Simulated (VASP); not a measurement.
OSZICAR of a VASP run on TiPt (space group Pm-3m):

OSZICAR:
```
       N       E                     dE             d eps       ncg     rms          rms(c)
DAV:   1     0.221984616648E+03    0.22198E+03   -0.92876E+03  3424   0.144E+03
DAV:   2     0.545632100515E+01   -0.21653E+03   -0.20698E+03  3530   0.435E+02
DAV:   3    -0.178377928603E+02   -0.23294E+02   -0.22458E+02  5614   0.127E+02
DAV:   4    -0.193221497932E+02   -0.14844E+01   -0.14653E+01  4376   0.286E+01
DAV:   5    -0.193941284133E+02   -0.71979E-01   -0.71963E-01  4670   0.535E+00    0.148E+01
DAV:   6    -0.178353664201E+02    0.15588E+01   -0.10558E+01  4444   0.373E+01    0.781E+00
DAV:   7    -0.174548612688E+02    0.38051E+00   -0.44705E+00  3984   0.225E+01    0.517E+00
DAV:   8    -0.172361240955E+02    0.21874E+00   -0.70190E-01  4020   0.102E+01    0.160E+00
DAV:   9    -0.172354768353E+02    0.64726E-03   -0.46354E-02  4616   0.180E+00    0.105E+00
DAV:  10    -0.172354960945E+02   -0.19259E-04   -0.69607E-03  3952   0.104E+00    0.252E-01
DAV:  11    -0.172352148947E+02    0.28120E-03   -0.93520E-04  4238   0.323E-01    0.104E-01
DAV:  12    -0.172351342210E+02    0.80674E-04   -0.36001E-04  4054   0.169E-01    0.241E-02
DAV:  13    -0.172351339503E+02    0.27077E-06   -0.14388E-05  4010   0.399E-02    0.116E-02
DAV:  14    -0.172351338501E+02    0.10013E-06   -0.20138E-06  3800   0.130E-02
   1 F= -.17235134E+02 E0= -.17233292E+02  d E =-.368289E-02  mag=    -0.0000     0.0000    -0.0000
       N       E                     dE             ncg
```

### Question
Which electronic solver shows in the log?

### Answer
It is blocked Davidson (ALGO = Normal, or the opening steps of other solvers). The INCAR had ALGO = Normal.

### Question
How was spin treated?

### Answer
With non-collinear spinors: mag has three components.

### Question
Can the final energy be trusted as converged?

### Answer
The run converged. It stopped with EDIFF = 1E-6, NELM = 100 (PBEsol GGA with spin-orbit coupling, plane waves, VASP's PBE PAW potentials (set 64)).

The structure comes from a computed database's TiPt entry (Pm-3m); how it stands against other phases isn't given here. It was relaxed first.
